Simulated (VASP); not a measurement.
# MoSeS in VASP: a series of runs

The runs below take MoSeS through single point, with PBE+D3(BJ).

Everything below comes from runs of VASP 6.6.1. Logs are shortened: lines on timing, memory, paths and dates and some standing lists are left out, and cuts for length are marked.

## 1. The structure

The cell holds a slab with vacuum, 3 atoms: a = 3.179 Å, b = 3.179 Å, c = 32.000 Å, α = 90.00°, β = 90.00°, γ = 120.00°.

The cell was built by a generator and needn't be a form met in nature.

## 2. Single point, PBE+D3(BJ)

The input, INCAR:

```
PREC = Accurate
ENCUT = 520
EDIFF = 1E-7
ISMEAR = 0
SIGMA = 0.1
LREAL = F
LASPH = T
NELM = 100
ALGO = Normal
ISIF = 2
LWAVE = F
LCHARG = F
LDIPOL = T
IDIPOL = 3
DIPOL = 0.5 0.5 0.500
GGA = PE
IVDW = 12
NBANDS = 20
```

The input, KPOINTS:

```
regular mesh
0
Gamma
  6 6 1
```

The input, POSCAR:

```
MoSeS
1.0
    3.1785561270      0.0000000000      0.0000000000
   -1.5892780635      2.7527103533      0.0000000000
    0.0000000000      0.0000000000     32.0000000000
Mo S Se
1 1 1
Direct
    0.0000000000      0.0000000000      0.5023784106
    0.3333333333      0.6666666667      0.5511889226
    0.6666666667      0.3333333333      0.4464326667
```

Potentials or basis: VASP PAW PBE potentials, release 64 (Mo_sv, S, Se).

On the command line:

```
$ cat potpaw_PBE.64/Mo_sv/POTCAR potpaw_PBE.64/S/POTCAR potpaw_PBE.64/Se/POTCAR > POTCAR
$ mpirun -np 1 vasp_std > vasp.out
```

OUTCAR:

```text
PREC = Accurate
   ENCUT = 520
   EDIFF = 1E-7
   ISMEAR = 0
   LREAL = F
   LASPH = T
   NELM = 100
   ISIF = 2
   GGA = PE
   IVDW = 12
 IVDW          = 12

 ion  position               nearest neighbor table
   1  0.000  0.000  0.502-   2 2.41   2 2.41   2 2.41   3 2.56   3 2.56   3 2.56
   2  0.333  0.667  0.551-   1 2.41   1 2.41   1 2.41
   3  0.667  0.333  0.446-   1 2.56   1 2.56   1 2.56

  LATTYP: Found a hexagonal cell.
 ALAT       =     3.1785561270
 C/A-ratio  =    10.0674641949

  Lattice vectors:

 A1 = (   3.1785561270,   0.0000000000,   0.0000000000)
 A2 = (  -1.5892780635,   2.7527103533,   0.0000000000)
 A3 = (   0.0000000000,   0.0000000000,  32.0000000000)

Analysis of symmetry for initial positions (statically):
=====================================================================
 Subroutine PRICEL returns:
 Original cell was already a primitive cell.

 Routine SETGRP: Setting up the symmetry group for a
 hexagonal supercell.

 Subroutine GETGRP returns: Found  6 space group operations
 (whereof  6 operations were pure point group operations)
 out of a pool of 24 trial point group operations.

The static configuration has the point symmetry C_3v.

Analysis of symmetry for dynamics (positions and initial velocities):
=====================================================================
 Subroutine PRICEL returns:
 Original cell was already a primitive cell.

 Routine SETGRP: Setting up the symmetry group for a
 hexagonal supercell.

 Subroutine GETGRP returns: Found  6 space group operations
 (whereof  6 operations were pure point group operations)
 out of a pool of 24 trial point group operations.

The dynamic configuration has the point symmetry C_3v.

 Subroutine INISYM returns: Found  6 space group operations
 (whereof  6 operations are pure point group operations),
 and found     1 'primitive' translations

----------------------------------------------------------------------------------------

                                     Primitive cell

  volume of cell :     279.9886

  direct lattice vectors                    reciprocal lattice vectors
     3.178556127  0.000000000  0.000000000     0.314608256  0.181639161  0.000000000
    -1.589278063  2.752710353  0.000000000     0.000000000  0.363278323  0.000000000
     0.000000000  0.000000000 32.000000000     0.000000000  0.000000000  0.031250000

  length of vectors
     3.178556127  3.178556127 32.000000000     0.363278323  0.363278323  0.031250000

  position of ions in fractional coordinates (direct lattice)
     0.000000000  0.000000000  0.502378411
     0.333333333  0.666666667  0.551188923
     0.666666667  0.333333333  0.446432667

  ion indices of the primitive-cell ions
   primitive index   ion index
                 1           1
                 2           2
                 3           3

----------------------------------------------------------------------------------------

 KPOINTS: regular mesh

Automatic generation of k-mesh.
 Grid dimensions read from file:
 generate k-points for:    6    6    1

 Generating k-lattice:

  Cartesian coordinates                     Fractional coordinates (reciprocal lattice)
     0.052434709  0.030273194  0.000000000     0.166666667  0.000000000  0.000000000
     0.000000000  0.060546387  0.000000000     0.000000000  0.166666667  0.000000000
     0.000000000  0.000000000  0.031250000     0.000000000  0.000000000  1.000000000

  Length of vectors
     0.060546387  0.060546387  0.031250000

  Shift w.r.t. Gamma in fractional coordinates (k-lattice)
     0.000000000  0.000000000  0.000000000

 Subroutine IBZKPT returns following result:
 ===========================================

 Found      7 irreducible k-points:

 Following reciprocal coordinates:
            Coordinates               Weight
  0.000000  0.000000  0.000000      1.000000
  0.166667 -0.000000  0.000000      6.000000
  0.333333  0.000000  0.000000      6.000000
  0.500000  0.000000  0.000000      3.000000
  0.166667  0.166667  0.000000      6.000000
  0.333333  0.166667  0.000000     12.000000
  0.333333  0.333333  0.000000      2.000000
   k-points           NKPTS =      7   k-points in BZ     NKDIM =      7   number of bands    NBANDS=     20
   number of dos      NEDOS =    301   number of ions     NIONS =      3
   total plane-waves  NPLWV = 138240
   dimension x,y,z NGX =    24 NGY =   24 NGZ =  240
   dimension x,y,z NGXF=    48 NGYF=   48 NGZF=  480
   ions per type =               1   1   1
   NGX,Y,Z   is equivalent  to a cutoff of  12.55, 12.55, 12.47 a.u.
   NGXF,Y,Z  is equivalent  to a cutoff of  25.11, 25.11, 24.94 a.u.
 SYSTEM =  unknown system
   PREC   = accura    normal or accurate (medium, high low for compatibility)
   ISTART =      0    job   : 0-new  1-cont  2-samecut
   ICHARG =      2    charge: 1-file 2-atom 10-const
   ISPIN  =      1    spin polarized calculation?
   LNONCOLLINEAR =      F non collinear calculations
   LSORBIT =      F    spin-orbit coupling
   LASPH  =      T    aspherical Exc in radial PAW
   ENCUT  =  520.0 eV  38.22 Ry    6.18 a.u.   5.91  5.91 59.50*2*pi/ulx,y,z
   NELM   =    100;   NELMIN=  2; NELMDL= -5     # of ELM steps
   EDIFF  = 0.1E-06   stopping-criterion for ELM
   LREAL  =      F    real-space projection
   EDIFFG = 0.1E-05   stopping-criterion for IOM
   NSW    =      0    number of steps for IOM
   IBRION =     -1    ionic relax: 0-MD 1-quasi-New 2-CG
   NFREE  =      0    steps in history (QN), initial steepest desc. (CG)
   ISIF   =      2    stress and relaxation
   ISYM   =      2    0-nonsym 1-usesym 2-fastsym
   POTIM  = 0.5000    time-step for ionic-motion
   TEBEG  =    0.0;   TEEND  =   0.0 temperature during run
   PSTRESS=    0.0 pullay stress
   NELECT =      26.0000    total number of electrons
   NUPDOWN=      -1.0000    fix difference up-down
   EMIN   =  10.00;   EMAX   =-10.00  energy-range for DOS
   EFERMI =   0.00;   METHOD = LEGACY
   ISMEAR =     0;   SIGMA  =   0.10  broadening in eV -4-tet -1-fermi 0-gaus
   EFERMI_NEDOS =   21; number of points for ismear=-14 and -15
   IALGO  =     38    algorithm
   IMIX   =      4    mixing-type and parameters
     AMIX     =   0.40;   BMIX     =  1.00
     AMIX_MAG =   1.60;   BMIX_MAG =  1.00
  volume/ion in A,a.u.               =      93.33       629.82
  Fermi-wavevector in a.u.,A,eV,Ry     =   0.741343  1.400935  7.477617  0.549589
  Thomas-Fermi vector in A             =   1.835961
   LORBIT       =      0    0 simple, 1 ext, 2 COOP (PROOUT), +10 PAW based schemes
   GGA     = PE    functional components
   LHFCALC =     F    Hartree Fock is set to
   AEXX    =    0.0000 exact exchange contribution
   IVDW    =    12    specifies the selected vdW correction
   LEPSILON=     F    determine dielectric tensor
   LRPA    =     F    only Hartree local field effects (RPA)
 non-spin polarized calculation
 Gauss-broadening in eV      SIGMA  =   0.10
  energy-cutoff  :      520.00
  volume of cell :      279.99
 maximum number of plane-waves:      7571
 NGX is ok and might be reduce to    24
   NGX = 11   NGY = 11   NGZ =119

 number of electron      26.0000001 magnetization

 dipolmoment           0.000000      0.000000      0.031809 electrons x Angstroem

 Free energy of the ion-electron system (eV)
  ---------------------------------------------------
  ext. energy  EPLUGINS =         0.00000000
  ---------------------------------------------------
  free energy    TOTEN  =       -20.16452859 eV

  energy without entropy =      -20.15528599  energy(sigma->0) =      -20.15990729

 E-fermi :  -2.2817     XC(G=0):  -2.5267

 val. band max:       -2.9613769192   @ k =   0.3333   0.1667   0.0000
 cond. band min:      -2.2477365607   @ k =   0.1667   0.1667   0.0000
 fundamental gap:      0.7136403585
 Fermi energy:        -2.2817390396

 k-point     1 :       0.0000    0.0000    0.0000
  band No.  band energies     occupation
      1     -63.9977      2.00000
      2     -38.1071      2.00000
      3     -37.9516      2.00000
      4     -37.9516      2.00000
      5     -17.4858      2.00000
      6     -16.3362      2.00000
[... 12 lines left out ...]
     19       2.2995      0.00000
     20       2.3351      0.00000

 k-point     2 :       0.1667   -0.0000    0.0000
  band No.  band energies     occupation
      1     -63.9883      2.00000
      2     -38.0887      2.00000
      3     -38.0448      2.00000
      4     -37.9731      2.00000
      5     -17.0648      2.00000
      6     -16.1304      2.00000
[... 12 lines left out ...]
     19       2.8616      0.00000
     20       2.9153      0.00000

 k-point     3 :       0.3333    0.0000    0.0000
  band No.  band energies     occupation
      1     -63.9694      2.00000
      2     -38.2281      2.00000
      3     -38.0509      2.00000
      4     -38.0158      2.00000
      5     -16.1017      2.00000
      6     -15.5857      2.00000
[... 12 lines left out ...]
     19       3.7655      0.00000
     20       4.2489      0.00000

 k-point     4 :       0.5000    0.0000    0.0000
  band No.  band energies     occupation
      1     -63.9599      2.00000
      2     -38.3176      2.00000
      3     -38.0370      2.00000
      4     -38.0322      2.00000
      5     -15.6768      2.00000
      6     -15.0102      2.00000
[... 12 lines left out ...]
     19       3.5483      0.00000
     20       4.5061      0.00000

 k-point     5 :       0.1667    0.1667    0.0000
  band No.  band energies     occupation
      1     -63.9741      2.00000
      2     -38.1652      2.00000
      3     -38.0608      2.00000
      4     -38.0228      2.00000
      5     -16.3410      2.00000
      6     -15.7731      2.00000
[... 12 lines left out ...]
     19       3.9113      0.00000
     20       3.9875      0.00000

 k-point     6 :       0.3333    0.1667    0.0000
  band No.  band energies     occupation
      1     -63.9599      2.00000
      2     -38.2709      2.00000
      3     -38.0855      2.00000
      4     -38.0322      2.00000
      5     -15.5711      2.00000
      6     -15.1722      2.00000
[... 12 lines left out ...]
     19       4.2338      0.00000
     20       5.2191      0.00000

 k-point     7 :       0.3333    0.3333    0.0000
  band No.  band energies     occupation
      1     -63.9552      2.00000
      2     -38.2104      2.00000
      3     -38.2030      2.00000
      4     -38.0230      2.00000
      5     -15.1863      2.00000
      6     -15.0443      2.00000
[... 12 lines left out ...]
     19       5.5848      0.00000
     20       5.6461      0.00000

------------------------ aborting loop because EDIFF is reached ----------------------------------------

 vacuum level on the upper side and lower side of the slab       (xc-potential included)         0.316        -0.330

 Edisp (eV)   -1.01496

 E8    (eV) :    -0.4537

  FORCE on cell =-STRESS in cart. coord.  units (eV):
  Direction    XX          YY          ZZ          XY          YZ          ZX
  --------------------------------------------------------------------------------------
  -------------------------------------------------------------------------------------
  Total       0.01490     0.01490     0.02712     0.00000     0.00000     0.00000
  in kB       0.08525     0.08525     0.15517     0.00000     0.00000     0.00000
  external pressure =        0.11 kB  Pullay stress =        0.00 kB

 VOLUME and BASIS-vectors are now :
 -----------------------------------------------------------------------------
  energy-cutoff  :      520.00
  volume of cell :      279.99
      direct lattice vectors                 reciprocal lattice vectors
     3.178556127  0.000000000  0.000000000     0.314608256  0.181639161  0.000000000
    -1.589278063  2.752710353  0.000000000     0.000000000  0.363278323  0.000000000
     0.000000000  0.000000000 32.000000000     0.000000000  0.000000000  0.031250000

 POSITION                                       TOTAL-FORCE (eV/Angst)
 -----------------------------------------------------------------------------------
      0.00000      0.00000     16.07611         0.000000     -0.000000      0.038314
     -0.00000      1.83514     17.63805        -0.000000      0.000000     -0.007515
      1.58928      0.91757     14.28585         0.000000     -0.000000     -0.030799
 -----------------------------------------------------------------------------------
    total drift:                               -0.000000     -0.000000     -0.000099

  FREE ENERGIE OF THE ION-ELECTRON SYSTEM (eV)
  ---------------------------------------------------
  free  energy   TOTEN  =       -21.1794859404 eV

  energy  without entropy=      -21.1702433326  energy(sigma->0) =      -21.17486464

 vacuum level on the upper side and lower side of the slab         2.777         2.120
```

It took 69 s on 1 thread of Intel Xeon Platinum 8488C (Sapphire Rapids), shared host; peak memory 0.37 GiB.

Results:

| Quantity | Value |
| --- | --- |
| Free energy | -21.1795 eV |
| Largest force | 0.038 eV/Å |
| Band gap on the k mesh | none (metal or under the smearing width) |
| Dispersion energy per atom | -0.338 eV |

Forces in eV/Å, atoms in the order of the input:
```
Mo   0.000  0.000  0.038
S    0.000  0.000 -0.008
Se   0.000  0.000 -0.031
```

Levels at points of the mesh, in eV from the Fermi level:
| k point | band 11 | band 12 | band 13 | band 14 | band 15 | band 16 |
| --- | --- | --- | --- | --- | --- | --- |
| (0.00, 0.00, 0.00) | -1.21 | -0.82 | -0.82 | 0.41 | 0.41 | 3.28 |
| (0.50, 0.00, 0.00) | -2.95 | -2.18 | -1.23 | 1.22 | 1.62 | 3.25 |

Caveat: the k mesh is coarse (spacing up to 0.38 Å⁻¹), so the values aren't converged.

## 3. Single point, PBE+D3(BJ)

This run uses another cell than the first one, of 120.83 Å³/atom, 1.295 times its volume.

The input, INCAR:

```
  ALGO = Fast
  DIPOL = 0.5 0.5 0.500
  EDIFF = 1E-6
  ENCUT = 520
  GGA = PE
  IDIPOL = 3
  ISIF = 2
  ISMEAR = 0
  IVDW = 12
  LASPH = True
  LCHARG = False
  LDIPOL = True
  LREAL = False
  LWAVE = False
  NBANDS = 20
  NELM = 100
  PREC = Accurate
  SIGMA = 0.1
```

The input, KPOINTS:

```
k-points
0
Gamma
  6 6 1
```

The input, POSCAR:

```
MoSeS
1.0
    3.6167078400      0.0000000000      0.0000000000
   -1.8083539200      3.1321608675      0.0000000000
    0.0000000000      0.0000000000     32.0000000000
Mo S Se
1 1 1
Direct
    0.0000000000      0.0000000000      0.5000000000
    0.3333333333      0.6666666667      0.5479304806
    0.6666666667      0.3333333333      0.4520695194
```

Potentials or basis: VASP PAW PBE potentials, release 64 (Mo_sv, S, Se).

On the command line:

```
$ cat potpaw_PBE.64/Mo_sv/POTCAR potpaw_PBE.64/S/POTCAR potpaw_PBE.64/Se/POTCAR > POTCAR
$ mpirun -np 1 vasp_std > vasp.out
```

It took 1.7 min on 1 thread of Intel Xeon Platinum 8488C (Sapphire Rapids), shared host; peak memory 0.47 GiB.

Results (log left out):

| Item | Value |
| --- | --- |
| Free energy | -20.2515 eV |
| Largest force | 1.645 eV/Å |
| Band gap on the k mesh | none (metal or under the smearing width) |
| Dispersion energy per atom | -0.268 eV |

Forces on the atoms (eV/Å):
```
Mo   0.000  0.000  1.645
S    0.000  0.000 -1.602
Se   0.000  0.000 -0.043
```

Levels at points of the mesh, in eV from the Fermi level:
| k point | band 9 | band 10 | band 11 | band 12 | band 13 | band 14 | band 15 | band 16 | band 17 | band 18 |
| --- | --- | --- | --- | --- | --- | --- | --- | --- | --- | --- |
| (0.00, 0.00, 0.00) | -3.62 | -1.79 | -0.80 | -0.80 | -0.52 | -0.52 | 0.02 | 2.96 | 2.96 | 4.25 |
| (0.50, 0.00, 0.00) | -3.55 | -3.49 | -2.21 | -1.68 | -1.06 | 0.23 | 0.80 | 3.01 | 3.40 | 5.34 |
